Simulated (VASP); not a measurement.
VASP runs on MnSi (space group P2_13) share one base input (PBE GGA, plane waves, VASP's PBE PAW potentials (set 64)) and change the settings named in each case.

KPOINTS:
```
kpoints
0
G
8 8 8
0 0 0
```

### INCAR
```
NELM = 100   ! most electronic steps
SIGMA = 0.136
GGA = PE
ISIF = 2   ! forces and stress, cell fixed
LORBIT = 11   ! lm-projected
LMAXMIX = 4   ! l cut-off of mixed one-centre charges
PREC = Accurate
ISPIN = 2   ! spin-polarised
LWAVE = .False.
ALGO = Normal
EDIFF = 1E-6
SYSTEM = MnSi
ENCUT = 300
LREAL = .False.   ! projection in real space or not
LCHARG = .False.
ISMEAR = 0   ! Gaussian
LASPH = .True.   ! aspherical one-centre terms
```

### POSCAR
```
MnSi
8.96850
  0.5000000000   0.0000000000   0.0000000000
  0.0000000000   0.5000000000   0.0000000000
  0.0000000000   0.0000000000   0.5000000000
Mn Si
4 4
direct
  0.3635400000   0.1364600000   0.8635400000
  0.1364600000   0.8635400000   0.3635400000
  0.8635400000   0.3635400000   0.1364600000
  0.6364600000   0.6364600000   0.6364600000
  0.6542200000   0.8457800000   0.1542200000
  0.8457800000   0.1542200000   0.6542200000
  0.1542200000   0.6542200000   0.8457800000
  0.3457800000   0.3457800000   0.3457800000
```

POTCAR, in this order: Mn_pv Si (PBE.64 set). Program: vasp_std. The INCAR's line for the spin-polarised start is left out here.

| change | E(σ→0) (eV/atom) | pressure (GPa) | largest force (eV/Å) | moment (μB) | −TS (eV) |
|---|---|---|---|---|---|
| base run | -7.6720 | 4.21 | 0.105 | 3.78 | -0.0419 |
| ENCUT = 180 | -6.3400 | -235.96 | 0.247 | 3.84 | -0.0491 |
| GGA = RP, IVDW = 10 (refused) | - | - | - | - | - |
| ISYM = 0 | -7.6720 | 4.20 | 0.105 | 3.78 | -0.0419 |
| SIGMA = 0.8 | -7.6618 | (withheld) | (withheld) | (withheld) | (withheld) |
| GGA removed, POTCAR Mn_pv Si (LDA.64 set) | -8.5826 | (withheld) | 0.105 | (withheld) | (withheld) |
| KPOINTS 6×6×6 Γ-centred mesh shifted by (0.5, 0.5, 0.5) | -7.6727 | 4.25 | 0.106 | 3.82 | -0.0378 |

Question: Fill in the missing entries.

Answer: 
- GGA removed, POTCAR Mn_pv Si (LDA.64 set), pressure (GPa): -8.70
- GGA removed, POTCAR Mn_pv Si (LDA.64 set), moment (μB): 2.80
- GGA removed, POTCAR Mn_pv Si (LDA.64 set), −TS (eV): -0.0695
- SIGMA = 0.8, pressure (GPa): 4.32
- SIGMA = 0.8, largest force (eV/Å): 0.222
- SIGMA = 0.8, moment (μB): 0.00
- SIGMA = 0.8, −TS (eV): -2.3756

Energies of different potentials or functionals have different zeros. The huge negative pressure at ENCUT = 180 is Pulay stress from too small a basis, not a property of MnSi, and pressures at 300 eV can still hold some of it. The moment vanishes at SIGMA = 0.8 because so wide a smearing washes out the spin splitting; it doesn't show a non-magnetic ground state. Moments and −TS are per cell, energies per atom.  The run has a spin-polarised start. The base run ends ferromagnetic. Other spin orders were not tried in this run.

Left out are runs that ran out of time, are held back, or changed the cell or the kind of run, fixed moments of cells without a moment, rows past the twelfth, gaps on odd meshes, pressures of charged cells and columns that move by less than the noise.

The structure comes from a computed database's MnSi entry; how it stands against other phases isn't given here. The cell was not relaxed at this level, forces remain on its atoms.
